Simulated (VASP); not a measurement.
Enthalpies of CdTe started in several structure types, each of which keeps its space group, in meV/atom over the zinc blende form. All values below come from PBEsol GGA, VASP's PBE PAW potentials (set 64) (plane waves; VASP 6.6.1).

| P (GPa) | zinc blende | rock salt | CsCl type | wurtzite |
|---|---|---|---|---|
| 0 | 0 | 119 | 468 | 5 |
| 5 | 0 | -84 | 215 | 5 |
| 10 | 0 | -259 | -5 | 6 |
| 20 | 0 | -562 | -399 | 3 |
| 30 | 0 | -829 | -747 | -17 |
| 45 | 0 | -1184 | -1216 | -1039 |

Problem. Which of these forms is stable at each pressure?

Solution. The zinc blende form is lowest at zero pressure; rock salt takes over from zinc blende near 3 GPa; CsCl type takes over from rock salt near 41 GPa (by linear interpolation, static lattice, among these forms alone).

Structures that changed their space group on the way, and pressures that one of them lacks, are left out. The sudden drop in the wurtzite column at 45 GPa shows that this start has collapsed into another structure there, so that value is not one for wurtzite.
